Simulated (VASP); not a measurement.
# SrO (Fm-3m) in VASP: single point with HSE06

Aim: the single point of SrO with HSE06.

All numbers are computed with VASP 6.6.1; they aren't measurements. Logs are shortened: lines on timing, memory, paths and dates and some standing lists are left out, and cuts for length are marked.

### 1 The cell of the first run

Symmetry: Fm-3m, No. 225, cubic system. The conventional cell has a = 5.018 Å, b = 5.018 Å, c = 5.018 Å, α = 90.00°, β = 90.00°, γ = 90.00°. Sr (site symmetry m-3m) has 6 O at 2.51 Å within 3.3 Å. O (site symmetry m-3m) has 6 Sr at 2.51 Å within 3.3 Å.

### 2 Single point, HSE06

POSCAR

```
SrO
1.0
    0.0000000000      2.5089853094      2.5089853094
    2.5089853094      0.0000000000      2.5089853094
    2.5089853094      2.5089853094      0.0000000000
Sr O
1 1
Direct
    0.0000000000      0.0000000000      0.0000000000
    0.5000000000      0.5000000000      0.5000000000
```

INCAR.step1

```
SYSTEM = SrO
PREC = Accurate ; ENCUT = 520
EDIFF = 1E-5 ; ISMEAR = -1
SIGMA = 0.02 ; LREAL = .False.
LASPH = .True. ; NELM = 100
ALGO = Normal ; ISIF = 2
LWAVE = .True. ; LCHARG = .False.
GGA = PE ; NBANDS = 15
LUSENCCL = .False.
```

INCAR.step2

```
SYSTEM = SrO
PREC = Accurate ; ENCUT = 520
EDIFF = 1E-6 ; ISMEAR = -1
SIGMA = 0.02 ; LREAL = .False.
LASPH = .True. ; NELM = 100
ALGO = Normal ; ISIF = 2
LWAVE = .False. ; LCHARG = .False.
GGA = PE ; LHFCALC = .True.
HFSCREEN = 0.2079 ; PRECFOCK = Normal
ISTART = 1 ; NBANDS = 15
LUSENCCL = .False.
```

KPOINTS

```
Automatic mesh
0
Gamma
  6 6 6
  0 0 0
```

Potentials or basis: VASP PAW PBE potentials, release 64 (Sr_sv, O).

Launch:

```console
> cat potpaw_PBE.64/Sr_sv/POTCAR potpaw_PBE.64/O/POTCAR > POTCAR
> cp INCAR.step1 INCAR
> mpirun -np 1 vasp_std > vasp.out
> cp INCAR.step2 INCAR
> mpirun -np 1 vasp_std > vasp.out
```

OUTCAR:

```text
SYSTEM = SrO
   PREC = Accurate
   ENCUT = 520
   EDIFF = 1E-6
   ISMEAR = -1
   LREAL = .False.
   LASPH = .True.
   NELM = 100
   ISIF = 2
   GGA = PE
   LHFCALC = .True.
   HFSCREEN = 0.2079
   PRECFOCK = Normal
   ISTART = 1

 ion  position               nearest neighbor table
   1  0.000  0.000  0.000-   2 2.51   2 2.51   2 2.51   2 2.51   2 2.51   2 2.51
   2  0.500  0.500  0.500-   1 2.51   1 2.51   1 2.51   1 2.51   1 2.51   1 2.51

  LATTYP: Found a face centered cubic cell.
 ALAT       =     5.0179706188

  Lattice vectors:

 A1 = (   0.0000000000,   2.5089853094,   2.5089853094)
 A2 = (   2.5089853094,   0.0000000000,   2.5089853094)
 A3 = (   2.5089853094,   2.5089853094,   0.0000000000)

Analysis of symmetry for initial positions (statically):
=====================================================================
 Subroutine PRICEL returns:
 Original cell was already a primitive cell.

 Routine SETGRP: Setting up the symmetry group for a
 face centered cubic supercell.

 Subroutine GETGRP returns: Found 48 space group operations
 (whereof 48 operations were pure point group operations)
 out of a pool of 48 trial point group operations.

The static configuration has the point symmetry O_h .

Analysis of symmetry for dynamics (positions and initial velocities):
=====================================================================
 Subroutine PRICEL returns:
 Original cell was already a primitive cell.

 Routine SETGRP: Setting up the symmetry group for a
 face centered cubic supercell.

 Subroutine GETGRP returns: Found 48 space group operations
 (whereof 48 operations were pure point group operations)
 out of a pool of 48 trial point group operations.

The dynamic configuration has the point symmetry O_h .

 Subroutine INISYM returns: Found 48 space group operations
 (whereof 48 operations are pure point group operations),
 and found     1 'primitive' translations

----------------------------------------------------------------------------------------

                                     Primitive cell

  volume of cell :      31.5882

  direct lattice vectors                    reciprocal lattice vectors
     0.000000000  2.508985309  2.508985309    -0.199283750  0.199283750  0.199283750
     2.508985309  0.000000000  2.508985309     0.199283750 -0.199283750  0.199283750
     2.508985309  2.508985309  0.000000000     0.199283750  0.199283750 -0.199283750

  length of vectors
     3.548241052  3.548241052  3.548241052     0.345169579  0.345169579  0.345169579

  position of ions in fractional coordinates (direct lattice)
     0.000000000  0.000000000  0.000000000
     0.500000000  0.500000000  0.500000000

  ion indices of the primitive-cell ions
   primitive index   ion index
                 1           1
                 2           2

----------------------------------------------------------------------------------------

 KPOINTS: Automatic mesh

Automatic generation of k-mesh.
 Grid dimensions read from file:
 generate k-points for:    6    6    6

 Generating k-lattice:

  Cartesian coordinates                     Fractional coordinates (reciprocal lattice)
    -0.033213958  0.033213958  0.033213958     0.166666667  0.000000000  0.000000000
     0.033213958 -0.033213958  0.033213958     0.000000000  0.166666667  0.000000000
     0.033213958  0.033213958 -0.033213958     0.000000000  0.000000000  0.166666667

  Length of vectors
     0.057528263  0.057528263  0.057528263

  Shift w.r.t. Gamma in fractional coordinates (k-lattice)
     0.000000000  0.000000000  0.000000000

 Subroutine IBZKPT returns following result:
 ===========================================

 Found     16 irreducible k-points:

 Following reciprocal coordinates:
            Coordinates               Weight
  0.000000  0.000000  0.000000      1.000000
  0.166667  0.000000  0.000000      8.000000
  0.333333  0.000000  0.000000      8.000000
  0.500000  0.000000  0.000000      4.000000
  0.166667  0.166667  0.000000      6.000000
  0.333333  0.166667  0.000000     24.000000
[... 8 lines left out ...]
 -0.333333  0.333333  0.166667     24.000000
 -0.333333  0.500000  0.166667     12.000000
   k-points           NKPTS =     16   k-points in BZ     NKDIM =    216   number of bands    NBANDS=     15
   number of dos      NEDOS =    301   number of ions     NIONS =      2
   total plane-waves  NPLWV =  21952
   dimension x,y,z NGX =    28 NGY =   28 NGZ =   28
   dimension x,y,z NGXF=    56 NGYF=   56 NGZF=   56
   ions per type =               1   1
   NGX,Y,Z   is equivalent  to a cutoff of  13.12, 13.12, 13.12 a.u.
   NGXF,Y,Z  is equivalent  to a cutoff of  26.24, 26.24, 26.24 a.u.
 SYSTEM =  SrO
   PREC   = accura    normal or accurate (medium, high low for compatibility)
   ISTART =      1    job   : 0-new  1-cont  2-samecut
   ICHARG =      0    charge: 1-file 2-atom 10-const
   ISPIN  =      1    spin polarized calculation?
   LNONCOLLINEAR =      F non collinear calculations
   LSORBIT =      F    spin-orbit coupling
   LASPH  =      T    aspherical Exc in radial PAW
   ENCUT  =  520.0 eV  38.22 Ry    6.18 a.u.   6.60  6.60  6.60*2*pi/ulx,y,z
   NELM   =    100;   NELMIN=  2; NELMDL=  0     # of ELM steps
   EDIFF  = 0.1E-05   stopping-criterion for ELM
   LREAL  =      F    real-space projection
   EDIFFG = 0.1E-04   stopping-criterion for IOM
   NSW    =      0    number of steps for IOM
   IBRION =     -1    ionic relax: 0-MD 1-quasi-New 2-CG
   NFREE  =      0    steps in history (QN), initial steepest desc. (CG)
   ISIF   =      2    stress and relaxation
   ISYM   =      3    0-nonsym 1-usesym 2-fastsym
   POTIM  = 0.5000    time-step for ionic-motion
   TEBEG  =    0.0;   TEEND  =   0.0 temperature during run
   PSTRESS=    0.0 pullay stress
   NELECT =      16.0000    total number of electrons
   NUPDOWN=      -1.0000    fix difference up-down
   EMIN   =  10.00;   EMAX   =-10.00  energy-range for DOS
   EFERMI =   0.00;   METHOD = LEGACY
   ISMEAR =    -1;   SIGMA  =   0.02  broadening in eV -4-tet -1-fermi 0-gaus
   EFERMI_NEDOS =   21; number of points for ismear=-14 and -15
   IALGO  =     38    algorithm
   IMIX   =      1    mixing-type and parameters
     AMIX     =   0.40;   BMIX     =  1.00
     AMIX_MAG =   1.60;   BMIX_MAG =  1.00
  volume/ion in A,a.u.               =      15.79       106.58
  Fermi-wavevector in a.u.,A,eV,Ry     =   1.304989  2.466071 23.170656  1.702995
  Thomas-Fermi vector in A             =   2.435888
   LORBIT       =      0    0 simple, 1 ext, 2 COOP (PROOUT), +10 PAW based schemes
   GGA     = PE    functional components
   LHFCALC =     T    Hartree Fock is set to
   PRECFOCK=normal    Normal, Fast or Accurate (Low or Medium for compatibility)
   ENCUT4O =  -1.0   cutoff for four orbital integrals eV
   NKREDX  =     1    reduce k-point grid by
   NKREDY  =     1    reduce k-point grid by
   NKREDZ  =     1    reduce k-point grid by
   AEXX    =    0.2500 exact exchange contribution
   HFSCREEN=    0.2079 screening length (either q_TF or 0.3 A-1)
   HFSCREENC=   0.2079 screening length for correlation (either q_TF or 0.3 A-1)
   ENCUTFOCK=  -1.0 apply spherical cutoff to Coloumb kernel
   IVDW    =     0    specifies the selected vdW correction
   LEPSILON=     F    determine dielectric tensor
   LRPA    =     F    only Hartree local field effects (RPA)
 non-spin polarized calculation
  energy-cutoff  :      520.00
  volume of cell :       31.59
 maximum number of plane-waves:       869
 NGX is ok and might be reduce to    28
  NGX = 20; NGY = 20; NGZ = 20

 number of electron      15.9999999 magnetization

 Free energy of the ion-electron system (eV)
  ---------------------------------------------------
  ext. energy  EPLUGINS =         0.00000000
  ---------------------------------------------------
  free energy    TOTEN  =       -14.10312402 eV

  energy without entropy =      -14.10312402  energy(sigma->0) =      -14.10312402

 E-fermi :   1.5021     XC(G=0):  -8.5423

 val. band max:        0.9353083851   @ k =   0.0000   0.0000   0.0000
 cond. band min:       5.6419391310   @ k =   0.5000   0.5000   0.0000
 fundamental gap:      4.7066307459
 Fermi energy:         1.5021149825

 k-point     1 :       0.0000    0.0000    0.0000
  band No.  band energies     occupation
      1     -33.1334      2.00000
      2     -15.7179      2.00000
      3     -13.3894      2.00000
      4     -13.3894      2.00000
      5     -13.3894      2.00000
      6       0.9353      2.00000
      7       0.9353      2.00000
      8       0.9353      2.00000
      9       7.0008      0.00000
     10       8.9889      0.00000
     11       8.9889      0.00000
     12       8.9889      0.00000
     13      11.4078      0.00000
     14      11.4078      0.00000
     15      15.6254      0.00000

 k-point     2 :       0.1667    0.0000    0.0000
  band No.  band energies     occupation
      1     -33.0829      2.00000
      2     -16.1933      2.00000
      3     -13.4121      2.00000
      4     -13.4121      2.00000
      5     -13.0223      2.00000
      6       0.1737      2.00000
      7       0.5448      2.00000
      8       0.5448      2.00000
      9       8.2239      0.00000
     10       8.7601      0.00000
     11       9.6021      0.00000
     12       9.6021      0.00000
     13      12.2493      0.00000
     14      12.2493      0.00000
     15      17.5101      0.00000
[... 221 lines left out ...]
      3     -14.1016      2.00000
      4     -13.9415      2.00000
      5     -12.8555      2.00000
      6      -0.5721      2.00000
      7       0.2337      2.00000
      8       0.3229      2.00000
      9       9.0468      0.00000
     10       9.1699      0.00000
     11      12.3804      0.00000
     12      13.5081      0.00000
     13      15.1286      0.00000
     14      16.8139      0.00000
     15      17.4576      0.00000

 k-point    16 :      -0.3333    0.5000    0.1667
  band No.  band energies     occupation
      1     -32.8673      2.00000
      2     -16.2177      2.00000
      3     -14.4854      2.00000
      4     -14.0896      2.00000
      5     -13.1397      2.00000
      6      -0.0827      2.00000
      7       0.5608      2.00000
      8       0.6579      2.00000
      9       7.2140      0.00000
     10      10.6155      0.00000
     11      11.8098      0.00000
     12      14.5625      0.00000
     13      14.6712      0.00000
     14      16.7916      0.00000
     15      17.2673      0.00000

------------------------ aborting loop because EDIFF is reached ----------------------------------------

  FORCE on cell =-STRESS in cart. coord.  units (eV):
  Direction    XX          YY          ZZ          XY          YZ          ZX
  --------------------------------------------------------------------------------------
  -------------------------------------------------------------------------------------
  Total        1.8987362      1.8987362      1.8987362      0.0000000      0.0000000     -0.0000000
  in kB       96.3054497     96.3054497     96.3054497      0.0000000      0.0000000     -0.0000000
  external PRESSURE =      96.3054497 kB  Pullay stress =       0.0000000 kB

 VOLUME and BASIS-vectors are now :
 -----------------------------------------------------------------------------
  energy-cutoff  :      520.00
  volume of cell :       31.59
      direct lattice vectors                 reciprocal lattice vectors
     0.000000000  2.508985309  2.508985309    -0.199283750  0.199283750  0.199283750
     2.508985309  0.000000000  2.508985309     0.199283750 -0.199283750  0.199283750
     2.508985309  2.508985309  0.000000000     0.199283750  0.199283750 -0.199283750

 POSITION                                       TOTAL-FORCE (eV/Angst)
 -----------------------------------------------------------------------------------
      0.00000      0.00000      0.00000         0.000000      0.000000      0.000000
      2.50899      2.50899      2.50899         0.000000     -0.000000     -0.000000
 -----------------------------------------------------------------------------------
    total drift:                                0.000000      0.000000      0.000000

  FREE ENERGIE OF THE ION-ELECTRON SYSTEM (eV)
  ---------------------------------------------------
  free  energy   TOTEN  =       -14.1031240240 eV

  energy  without entropy=      -14.1031240240  energy(sigma->0) =      -14.10312402
```

Wall time 30 min (1 × NVIDIA H100 80GB with 1 thread of AMD EPYC 7R13 (Zen 3), shared host); peak memory 1.2 GiB.

What came out:

| Quantity | Value |
| --- | --- |
| Free energy | -14.1031 eV |
| Pressure | 9.6 GPa |
| Band gap on the k mesh | 4.71 eV (least direct gap 4.74 eV) |

Caveat: the cell stands under pressure; the PAW data sets were made with another functional, which shifts forces and pressure a little. A k mesh can miss the band edges.
